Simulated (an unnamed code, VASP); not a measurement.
# In2GaAs3: VASP beside the unnamed code

One calculation is typed for both programs; each brings its own data sets. How far apart do they land? The cell is taken from a series of runs on this material, whose earlier steps may have relaxed, scaled, displaced or heated it; both programs get it as it stands.

Main program and level: unnamed code; plane waves, with VASP 6.6.1 beside it; PBEsol.

## 1. The starting structure

The cell holds 12 atoms: 4 In, 6 As and 2 Ga. Its edges and angles: a = 4.202 Å, b = 4.203 Å, c = 17.877 Å, α = 90.0°, β = 90.0°, γ = 90.0°. It derives from InAs. The structure's axis is c.

## 2. The unnamed code: single point, PBEsol, pair 1

The unnamed code runs on its PAW soft_1 files.

A single point takes one fixed geometry, so differences don't come from the geometry; what else differs is listed under the comparison.

Input file input.yaml:

```yaml
crystal:
  lattice:
    - [4.2022459597, 0.0, 0.0]
    - [0.0, 4.2026457849, 0.0]
    - [0.0, 0.0, 17.877233196]
  atoms:
    - { symbol: In, position: [0.0, 0.0, 0.0405601632] }
    - { symbol: As, position: [0.5, 0.0, 0.1277665925] }
    - { symbol: In, position: [0.5, 0.5, 0.2150350683] }
    - { symbol: As, position: [0.0, 0.5, 0.3023294657] }
    - { symbol: In, position: [0.0, 0.0, 0.3896129204] }
    - { symbol: As, position: [0.5, 0.0, 0.4768925466] }
    - { symbol: In, position: [0.5, 0.5, 0.564086313] }
    - { symbol: As, position: [0.0, 0.5, 0.6519363093] }
    - { symbol: Ga, position: [0.0, 0.0, 0.7268146809] }
    - { symbol: As, position: [0.5, 0.0, 0.80232096] }
    - { symbol: Ga, position: [0.5, 0.5, 0.8778220836] }
    - { symbol: As, position: [0.0, 0.5, 0.9527137659] }
kpoints:
  mp_grid: { grid: [6, 6, 2] }
  band_path:
    path:
      - [[0.0, 0.0, 0.0], [0.5, 0.0, 0.0], [0.5, 0.5, 0.0], [0.0, 0.5, 0.0], [0.0, 0.0, 0.0], [0.0, 0.0, 0.5], [0.5, 0.0, 0.5], [0.5, 0.5, 0.5], [0.0, 0.5, 0.5], [0.0, 0.0, 0.5]]
      - [[0.5, 0.0, 0.0], [0.5, 0.0, 0.5]]
      - [[0.0, 0.5, 0.0], [0.0, 0.5, 0.5]]
      - [[0.5, 0.5, 0.0], [0.5, 0.5, 0.5]]
    npoints: 10
hamiltonian:
  xc: pbesol
  pseudopotentials: { kind: paw, paw: { folder: soft_1 }, xc_functional: pbe }
scf:
  occupations: { method: fermi_dirac, width: 0.02 }
  n_extra_bands: 8
output:
  eigenvalues: true
  forces: true
  stress: true
  write_density: true
  write_potential: true
  elf: true
  volumetric_format: npy
```

Run with:

```console
dft run input.yaml --threads 3 --pin off --max-ram 92160MiB --backend cuda --events-out ev --progress --plain --runs-dir out --devices 1 --max-vram 13GiB
```

Numbers of over 12 decimals in the logs are rounded to 6 here.

The log of the run:

```text
scf.n_extra_bands = 8 over 84 filled bands (N_el = 168.0): the run solves 92 bands
GPUs: using 1 of 1 available (devices: 1).
Engine: dft, x86_64-unknown-linux-gnu
Pseudopotentials: kind: paw
Pseudopotential: In, paw, valence charge 13, recommended cutoff 420 eV (normal), soft_1/In.paw
Pseudopotential: As, paw, valence charge 15, recommended cutoff 420 eV (normal), soft_1/As.paw
Pseudopotential: Ga, paw, valence charge 13, recommended cutoff 420 eV (normal), soft_1/Ga.paw
Functional definition: PBEsol
  exchange = pbesol_x
  correlation = pbesol_c
device memory: the entry about to start is reckoned to put 6.5 GiB on a device that reports 54.4 GiB free (of which the cap on the GPU budget leaves the run 13.0 GiB)
GPU FFT provider: cuFFT
GPU libraries: cuBLAS 13.8.2, cuFFT 12.4.0, cuSOLVER 12.3.4
Crystal: 12 atoms, lattice volume = 315.722 Å³
Basis set: ecut = 420 eV, 6087 PW (Γ), exchange–correlation on 60×60×240 points (8 copies of the dense FFT grid, shifted against one another)
Bands: 92, of which v1, the nominal top of the filled ones, is band 84 counted from 1 (83 counted from 0)
Symmetry: 4 space group operations
Space group: Pmm2 (ITA 25), of the structure as read, at distance tolerance 6.8e-5 Å
k-points: 32 of 72
Non-local potential: In, projectors of the file, l = 0: 2, l = 1: 2, l = 2: 2, l = 3: 1
Non-local potential: As, projectors of the file, l = 0: 2, l = 1: 2, l = 2: 3, l = 3: 1
Non-local potential: Ga, projectors of the file, l = 0: 2, l = 1: 2, l = 2: 3, l = 3: 1
PAW form: soft (Blöchl's): semilocal exchange-correlation on the pseudo side does not see the compensation charge
PAW frozen core: In, regenerated for the run's functional, and the local potential with it (the file was generated under x = pbe(κ = 0.804, μ = 0.219515), c = pbe(β = 0.066725))
PAW frozen core: As, regenerated for the run's functional, and the local potential with it (the file was generated under x = pbe(κ = 0.804, μ = 0.219515), c = pbe(β = 0.066725))
PAW frozen core: Ga, regenerated for the run's functional, and the local potential with it (the file was generated under x = pbe(κ = 0.804, μ = 0.219515), c = pbe(β = 0.066725))
PAW one-centre angular grid: In, 590 points (default); XC on 64 Gauss nodes
PAW one-centre angular grid: As, 590 points (default); XC on 64 Gauss nodes
PAW one-centre angular grid: Ga, 590 points (default); XC on 64 Gauss nodes
Initial density: superposition of atomic densities (chi_scale 0.1, normalization cell, long waves kept (reshape's long-wave potential 0.35 eV rms))
Initial wavefunctions: pseudopotential atomic-orbital guess
GPU buffer pool allocated for 108000 grid points (all kernels)
GPU transforms: local potential and band sums: pruned to the plane-wave sphere, on 30×30×120
Functional: x = pbesol(κ = 0.804, μ = 0.123457), c = pbesol(β = 0.046)
SCF iter   1: F=—  HF=-58469.765804 eV  |F-HF|=—  |Δ(HF+E_count)|=         —  Δρ=3.28e-2  dr2=3.39e0  ethr=3.10e-3  ⟨swp⟩=6.0  Hψ=11954  notcnv=0
preconditioner: auto → Resta (q_TF=auto, 2.456 Å⁻¹)  ε∞=3.9  [insulator: Δε(μ)=0.799 eV  Ē_g=12.824 eV  σ=0.020 eV  W_gap=0.51  n_scr=84 (ndim 8)  ℏωp=21.7 eV  f_vac=0.008  D(μ)=0.74/eV (n_scr^D=2)  ε∞_Penn≈3.9]
SCF iter   2: F=—  HF=-58469.275736 eV  |F-HF|=—  |Δ(HF+E_count)|=   4.90e-1  Δρ=1.88e-2  dr2=9.45e-1  ethr=2.02e-3  ⟨swp⟩=2.2  Hψ=3766  notcnv=0  defer=84
SCF iter   3: F=—  HF=-58469.113259 eV  |F-HF|=—  |Δ(HF+E_count)|=   1.62e-1  Δρ=6.60e-3  dr2=3.67e-1  ethr=5.62e-4  ⟨swp⟩=3.2  Hψ=3929  notcnv=0  defer=76
SCF iter   4: F=—  HF=-58469.068146 eV  |F-HF|=—  |Δ(HF+E_count)|=   4.51e-2  Δρ=1.28e-3  dr2=8.67e-3  ethr=2.18e-4  ⟨swp⟩=2.7  Hψ=3748  notcnv=0  defer=78
SCF iter   5: F=—  HF=-58469.073090 eV  |F-HF|=—  |Δ(HF+E_count)|=   4.94e-3  Δρ=7.98e-4  dr2=1.85e-3  ethr=5.16e-6  ⟨swp⟩=2.0  Hψ=5880  notcnv=0  defer=84
SCF iter   6: F=—  HF=-58469.072675 eV  |F-HF|=—  |Δ(HF+E_count)|=   4.15e-4  Δρ=2.19e-4  dr2=1.75e-4  ethr=1.10e-6  ⟨swp⟩=2.0  Hψ=5667  notcnv=0  defer=84
SCF iter   7: F=—  HF=-58469.072005 eV  |F-HF|=—  |Δ(HF+E_count)|=   6.71e-4  Δρ=8.96e-5  dr2=2.32e-5  ethr=1.04e-7  ⟨swp⟩=2.0  Hψ=5549  notcnv=0  defer=84
SCF iter   8: F=—  HF=-58469.072726 eV  |F-HF|=—  |Δ(HF+E_count)|=   7.21e-4  Δρ=3.86e-5  dr2=3.61e-6  ethr=1.38e-8  ⟨swp⟩=2.0  Hψ=5545  notcnv=0  defer=84
SCF iter   9: F=—  HF=-58469.072731 eV  |F-HF|=—  |Δ(HF+E_count)|=   4.91e-6  Δρ=1.03e-5  dr2=2.97e-7  ethr=2.15e-9  ⟨swp⟩=2.0  Hψ=5389  notcnv=0  defer=84
SCF iter  10: F=-58469.072731 eV  HF=-58469.072731 eV  |F-HF|=3.37e-8  |Δ(HF+E_count)|=   5.57e-7  Δρ=2.73e-6  dr2=2.73e-8  ethr=5.95e-11  ⟨swp⟩=14.7  Hψ=27148  notcnv=0
SCF 1 converged in 10 iterations: F = -58469.072731 eV  dr2 = 2.73e-8
  greatest PAW one-centre occupation: 0.999 electrons in one spin orbital (limit 2), on the As atom at site 9 (counted from 0), in its partial waves of l = 2
device memory: the entry about to start is reckoned to put 5.5 GiB on a device that reports 53.1 GiB free (of which the cap on the GPU budget leaves the run 13.0 GiB)
NSCF: frozen V_eff on 124 k-points
SCF converged after 10 iterations
Free energy (F): -58469.072731 eV
Harris-Foulkes:  -58469.072731 eV  (|F-HF|=3.37e-8)
Internal energy: -58469.071840 eV  (E = F + TS)
E sigma→0 (E₀):  -58469.072286 eV
Entropy (-TS):   -0.000891 eV (-0.074 meV/atom)
Fermi energy:    7.480923 eV
--- Per-component energies (eV) ---
  E_band       = -1955.616439
  E_kinetic    = 1686.088695
  E_local      = -21830.063893  (includes V_loc(G=0)·N_el)
  E_nonlocal   = -1222.549869
  E_hartree    = 11463.424074
  E_xc         = -1111.067287
  E_vxc        = -911.509553  (∫ρ·V_xc dr)
  E_paw        = -32284.087690  (= ΣΔE_a)
  E_vpaw       = -2604.426006  (= ΣTr[D̂ρ^β])
  E_aug_tail   = 0.000143  (compensation charges beyond the density's cutoff)
  E_ewald      = -15179.284165
  E_core_change = 8.468153  (= ΣΔE_core)
  E_smearing   = -0.000891  (= −TS)
  E_closure    = 0.000000  (closes the sum)
  Σ components = -58469.072731   (vs F -58469.072731, Δ=0.00e0)
--- Forces (eV/Å), atoms counted from 1 ---
  atom   1  In     0.00000000    -0.00000000    -0.00270879
  atom   2  As     0.00000000    -0.00000000    -0.00012428
  atom   3  In     0.00000000    -0.00000000    -0.00020340
  atom   4  As     0.00000000     0.00000000     0.00009724
  atom   5  In     0.00000000     0.00000000     0.00002526
  atom   6  As     0.00000000     0.00000000     0.00005888
  atom   7  In     0.00000000     0.00000000     0.00203702
  atom   8  As     0.00000000     0.00000000     0.00148596
  atom   9  Ga     0.00000000    -0.00000000    -0.00380092
  atom  10  As     0.00000000     0.00000000     0.00032961
  atom  11  Ga     0.00000000     0.00000000     0.00396520
  atom  12  As     0.00000000    -0.00000000    -0.00115644
  max |Σ_I F_I| component: 5.35e-6 eV/Å
--- Stress (GPa, compression-positive) ---
       -0.013456       0.000000      -0.000000
        0.000000      -0.020889      -0.000000
       -0.000000      -0.000000      -0.000290
  P = ⅓ Tr σ = -0.0115 GPa (-0.115 kbar)
--- Band table (eV; the first three rows and the last of 32) ---
  k-point 0: bands = [... 80 lower, 6.6921, 7.2225, 7.3877, 7.4791, 7.4798, 8.6440, 8.6528, 9.2024, ... 4 higher]
  k-point 1: bands = [... 80 lower, 7.0988, 7.0995, 7.2878, 7.2885, 8.4123, 8.5438, 8.7548, 8.8049, ... 4 higher]
  k-point 2: bands = [... 80 lower, 6.6587, 6.7337, 6.9001, 7.3817, 8.7706, 8.9208, 9.1185, 9.3320, ... 4 higher]
  k-point 31: bands = [... 80 lower, 4.8939, 4.9149, 4.9221, 4.9221, 9.2898, 9.3037, 9.3831, 9.4016, ... 4 higher]
```

It took 16 s on 1 × NVIDIA H100 80GB HBM3 (shared by up to 6 runs) with 3 threads of AMD EPYC 7R13 (Zen 3), shared host; peak memory 1.4 GiB.

The column dr2 measures how far the density is from self-consistency, as an energy; F and HF (Harris–Foulkes) agree once it is small.

## 3. VASP: single point, PBEsol, pair 1

The same cell, functional, mesh and smearing now go to VASP, with its own data sets.

Lines of VASP's logs that name or quote its potential files are left out.

Input file INCAR:

```
SYSTEM = In2GaAs3
PREC = Accurate
ENCUT = 500
EDIFF = 1E-06
NELM = 120
ISMEAR = -1
SIGMA = 0.02
LREAL = .FALSE.
ALGO = Normal
GGA = PS
NBANDS = 66
LORBIT = 11
LWAVE = .FALSE.
LCHARG = .FALSE.
ISIF = 2
LASPH = .TRUE.
GGA_COMPAT = .FALSE.
KPAR = 2
```

Input file POSCAR:

```
In2GaAs3
1.0
    4.2022459597      0.0000000000      0.0000000000
    0.0000000000      4.2026457849      0.0000000000
    0.0000000000      0.0000000000     17.8772331960
In As Ga
4 6 2
Direct
    0.0000000000      0.0000000000      0.0405553073
    0.5000000000      0.5000000000      0.2150294562
    0.0000000000      0.0000000000      0.3896073083
    0.5000000000      0.5000000000      0.5640814571
    0.5000000000      0.0000000000      0.1277554052
    0.0000000000      0.5000000000      0.3023183822
    0.5000000000      0.0000000000      0.4768813593
    0.0000000000      0.5000000000      0.6519296540
    0.5000000000      0.0000000000      0.8023183822
    0.0000000000      0.5000000000      0.9527071106
    0.0000000000      0.0000000000      0.7268146809
    0.5000000000      0.5000000000      0.8778220836
```

Input file KPOINTS:

```
Automatic mesh
0
Gamma
6 6 2
0 0 0
```

PAW data sets: In_d, As and Ga_d (PBE family, release 64).

Run with:

```console
mpirun -np 2 vasp_std
```

The log of the run:

```text
[banner, memory and clock lines left out]
running    2 mpi-ranks, on    1 nodes
 distrk:  each k-point on    1 cores,    2 groups
 distr:  one band on    1 cores,    1 groups

 POSCAR found type information on POSCAR InAsGa
 POSCAR found :  3 types and      12 ions
|                                                                             |
|               ----> ADVICE to this user running VASP <----                  |
|                                                                             |
|     You enforced a specific xc type in the INCAR file but a different       |
|     [... a line on the potential file left out ...]
|     I HOPE YOU KNOW WHAT YOU ARE DOING!                                     |
|                                                                             |

 LDA part: xc-table for (Slater+PW92), standard interpolation
 POSCAR, INCAR and KPOINTS ok, starting setup
 FFT: planning ... GRIDC
 FFT: planning ... GRID_SOFT
 FFT: planning ... GRID
 WAVECAR not read
 entering main loop
       N       E                     dE             d eps       ncg     rms          rms(c)
DAV:   1     0.109572560833E+04    0.10957E+04   -0.45383E+04  4336   0.195E+03
DAV:   2     0.145288845042E+03   -0.95044E+03   -0.92163E+03  4272   0.543E+02
DAV:   3    -0.389544792194E+02   -0.18424E+03   -0.17702E+03  4928   0.220E+02
DAV:   4    -0.528776447854E+02   -0.13923E+02   -0.13750E+02  5136   0.579E+01
DAV:   5    -0.534479600275E+02   -0.57032E+00   -0.56834E+00  5792   0.125E+01    0.110E+01
DAV:   6    -0.520620501915E+02    0.13859E+01   -0.26787E+00  5686   0.153E+01    0.534E+00
DAV:   7    -0.519044952682E+02    0.15755E+00   -0.13971E+00  6256   0.507E+00    0.148E+00
DAV:   8    -0.518944957031E+02    0.99996E-02   -0.24565E-01  5728   0.406E+00    0.777E-01
DAV:   9    -0.518929127670E+02    0.15829E-02   -0.16215E-02  5550   0.102E+00    0.506E-01
DAV:  10    -0.518917256567E+02    0.11871E-02   -0.83956E-03  5646   0.726E-01    0.170E-01
DAV:  11    -0.518920160739E+02   -0.29042E-03   -0.17886E-03  4958   0.217E-01    0.448E-02
DAV:  12    -0.518920377830E+02   -0.21709E-04   -0.17002E-04  7828   0.696E-02    0.549E-02
DAV:  13    -0.518920392692E+02   -0.14862E-05   -0.10011E-05  4842   0.268E-02    0.115E-02
DAV:  14    -0.518920400200E+02   -0.75088E-06   -0.10818E-06  3174   0.101E-02
   1 F= -.51892040E+02 E0= -.51891595E+02  d E =-.889761E-03
```

From OUTCAR (step 3):

```text
ion  position               nearest neighbor table
   1  0.000  0.000  0.041-   5 2.62   5 2.62  10 2.62  10 2.62
   2  0.500  0.500  0.215-   6 2.62   6 2.62   5 2.62   5 2.62
   3  0.000  0.000  0.390-   7 2.62   7 2.62   6 2.62   6 2.62
   4  0.500  0.500  0.564-   7 2.62   7 2.62   8 2.62   8 2.62
   5  0.500  0.000  0.128-   1 2.62   1 2.62   2 2.62   2 2.62
   6  0.000  0.500  0.302-   2 2.62   2 2.62   3 2.62   3 2.62
   7  0.500  0.000  0.477-   4 2.62   4 2.62   3 2.62   3 2.62
   8  0.000  0.500  0.652-  11 2.49  11 2.49   4 2.62   4 2.62
   9  0.500  0.000  0.802-  11 2.50  11 2.50  12 2.50  12 2.50
  10  0.000  0.500  0.953-  12 2.49  12 2.49   1 2.62   1 2.62
  11  0.000  0.000  0.727-   8 2.49   8 2.49   9 2.50   9 2.50
  12  0.500  0.500  0.878-  10 2.49  10 2.49   9 2.50   9 2.50

  LATTYP: Found a simple orthorhombic cell.
 ALAT       =     4.2022459597
 B/A-ratio  =     1.0000951456
 C/A-ratio  =     4.2542091461

 Subroutine GETGRP returns: Found  4 space group operations
 (whereof  4 operations were pure point group operations)

The static configuration has the point symmetry C_2v.

 Found     32 irreducible k-points:

   k-points           NKPTS =     32   k-points in BZ     NKDIM =     32   number of bands    NBANDS=     66

   dimension x,y,z NGX =    32 NGY =   32 NGZ =  140
   dimension x,y,z NGXF=    64 NGYF=   64 NGZF=  280

   ENCUT  =  500.0 eV  36.75 Ry    6.06 a.u.   7.66  7.66 32.59*2*pi/ulx,y,z

   NELECT =     108.0000    total number of electrons

 k-points in reciprocal lattice and weights: Automatic mesh
   0.00000000  0.00000000  0.00000000       0.014
   0.16666667  0.00000000  0.00000000       0.028
   0.33333333  0.00000000  0.00000000       0.028
   0.50000000  0.00000000  0.00000000       0.014
   0.00000000  0.16666667  0.00000000       0.028
   0.16666667  0.16666667  0.00000000       0.056
   0.33333333  0.16666667  0.00000000       0.056
   0.50000000  0.16666667  0.00000000       0.028
   0.00000000  0.33333333  0.00000000       0.028
[...]
0.33333333  0.50000000  0.50000000       0.028
   0.50000000  0.50000000  0.50000000       0.014

 average (electrostatic) potential at core
       1 -96.6943       2 -96.7060       3 -96.7061       4 -96.6943       5 -49.7652
       6 -49.7648       7 -49.7652       8 -49.8589       9 -49.9570      10 -49.8590
      11 -65.9728      12 -65.9724

 E-fermi :   4.1235

 k-point     1 :       0.0000    0.0000    0.0000
  band No.  band energies     occupation
    ...
     51       3.3318      2.00000
     52       3.8714      1.99999
     53       4.0301      1.98144
     54       4.1219      1.04001
     55       4.1222      1.03299
     56       5.2790      0.00000
     57       5.2865      0.00000
     58       5.8375      0.00000
     59       6.0943      0.00000
     60       6.3669      0.00000
    ...

 k-point     2 :       0.1667    0.0000    0.0000
  band No.  band energies     occupation
    ...
     50       3.2170      2.00000
     51       3.2985      2.00000
     52       3.3731      2.00000
     53       3.5404      2.00000
     54       4.0236      1.98656
     55       5.4144      0.00000
     56       5.5570      0.00000
     57       5.7600      0.00000
     58       5.9740      0.00000
     59       6.2933      0.00000
    ...

 k-point     3 :       0.3333    0.0000    0.0000
  band No.  band energies     occupation
    ...
     50       3.1707      2.00000
     51       3.2279      2.00000
     52       3.3006      2.00000
     53       3.3996      2.00000
     54       3.7069      2.00000
     55       4.9626      0.00000
     56       5.0913      0.00000
     57       5.9239      0.00000
     58       6.1356      0.00000
     59       6.4572      0.00000
    ...

  Total        0.1811071      0.1583052      0.2001536      0.0000000      0.0000000      0.0000000
  in kB        0.9190551      0.8033433      1.0157092      0.0000000      0.0000000      0.0000000
  external PRESSURE =       0.9127026 kB  Pullay stress =       0.0000000 kB

  energy-cutoff  :      500.00
  volume of cell :      315.72
      direct lattice vectors                 reciprocal lattice vectors
     4.202245960  0.000000000  0.000000000     0.237967984  0.000000000  0.000000000
     0.000000000  4.202645785  0.000000000     0.000000000  0.237945345  0.000000000
     0.000000000  0.000000000 17.877233196     0.000000000  0.000000000  0.055937068

 POSITION                                       TOTAL-FORCE (eV/Angst)
 -----------------------------------------------------------------------------------
      0.00000      0.00000      0.72502         0.000000      0.000000     -0.003202
      2.10112      2.10132      3.84413         0.000000      0.000000     -0.000574
      0.00000      0.00000      6.96510         0.000000      0.000000     -0.000267
      2.10112      2.10132     10.08422         0.000000      0.000000      0.001356
      2.10112      0.00000      2.28391         0.000000      0.000000      0.000640
      0.00000      2.10132      5.40462         0.000000      0.000000      0.000682
      2.10112      0.00000      8.52532         0.000000      0.000000      0.000729
      0.00000      2.10132     11.65470         0.000000      0.000000      0.000931
      2.10112      0.00000     14.34323         0.000000      0.000000      0.000432
      0.00000      2.10132     17.03177         0.000000      0.000000      0.000149
      0.00000      0.00000     12.99344         0.000000      0.000000     -0.004280
      2.10112      2.10132     15.69303         0.000000      0.000000      0.003405
 -----------------------------------------------------------------------------------
    total drift:                                0.000000      0.000000      0.001751

  FREE ENERGIE OF THE ION-ELECTRON SYSTEM (eV)
  ---------------------------------------------------
  free  energy   TOTEN  =       -51.8920400200 eV

  energy  without entropy=      -51.8911502588  energy(sigma->0) =      -51.89159514

 total charge
# of ion       s       p       d       tot
------------------------------------------
    1        0.850   0.742   9.888  11.480
    2        0.849   0.739   9.890  11.477
    3        0.849   0.739   9.890  11.477
    4        0.850   0.742   9.888  11.480
    5        1.222   1.564   0.022   2.809
    6        1.223   1.564   0.022   2.809
    7        1.222   1.564   0.022   2.809
    8        1.221   1.555   0.025   2.801
    9        1.221   1.544   0.027   2.792
   10        1.221   1.555   0.025   2.801
   11        0.886   0.740   9.986  11.612
   12        0.886   0.740   9.986  11.612
--------------------------------------------------
tot         12.501  13.788  59.670  85.959

[... 3 further parts left out ...]
```

The run ends at a pressure of 0.09 GPa, with forces up to 0.0043 eV/Å.

## 4. Comparison

Known differences besides the potentials themselves: the data sets hold 168 valence electrons in the unnamed code (on its PAW soft_1 files) and 108 in VASP; the cutoff is 420 eV in the unnamed code and 500 eV in VASP; the unnamed code makes its cores anew for this functional, VASP keeps those of its PBE data sets. Total energies have different zeros and are not compared.

Compared:

```csv
quantity,unnamed code,VASP,difference
pressure (GPa),-0.01,0.09,-0.10
```

(Part 1 of 2 ends here.)

[Lines on the potential files, build, host, timing and source positions are cut from VASP's logs without a mark.]

[Logs are printed without paths, hosts, clocks, repeated set-up lines and the standing remarks that a program may print on its own settings, such as how far it seeks lower states.]

[Hosts, paths, dates, database ids (printed as entryN), source tags and the programs' standing remarks are cut or masked in the printed files.]

[VASP runs that did not converge can be left out without a line of their own.]
